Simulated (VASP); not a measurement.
**SiSn: single point with PBE+D3(BJ)**

The system is SiSn, a slab with vacuum.

```
Si Sn
1.0
     4.54578    0.00000    0.00000
    -2.27289    3.93676    0.00000
     0.00000    0.00000   28.00000
Si Sn
1 1
Direct
  0.33333 0.66667 0.51079
  0.66667 0.33333 0.48921
```

The cell was built by a generator and needn't be a form met in nature.

The cell isn't the ideal one: biaxial strain +0.070, atoms relaxed.

| Item | Value |
| --- | --- |
| Program | VASP 6.6.1 |
| Task | single point |
| Functional | PBE |
| Dispersion | D3(BJ) |
| Potentials or basis | VASP PAW PBE potentials, release 64 (Si, Sn_d) |
| Cutoff | 520 eV |
| k mesh | 12 × 12 × 1 |
| Occupations | gaussian, width 0.01 eV |
| Spin | no spin polarisation |

The band gap on the k mesh is none (metal or under the smearing width). The dispersion energy per atom is -0.149 eV.

Levels at points of the mesh, in eV from the Fermi level:
```
           k point  band 7  band 8  band 9  band 10  band 11  band 12
(0.00, 0.00, 0.00)   -2.78   -0.83   -0.83    -0.40     2.48     2.92
(0.50, 0.00, 0.00)   -6.36   -1.93   -0.80     0.73     1.07     5.03
```

It took 3.2 min on 1 thread of AMD EPYC 9R45 96-Core Processor (Zen 5) (shared host), peak memory 0.63 GiB.
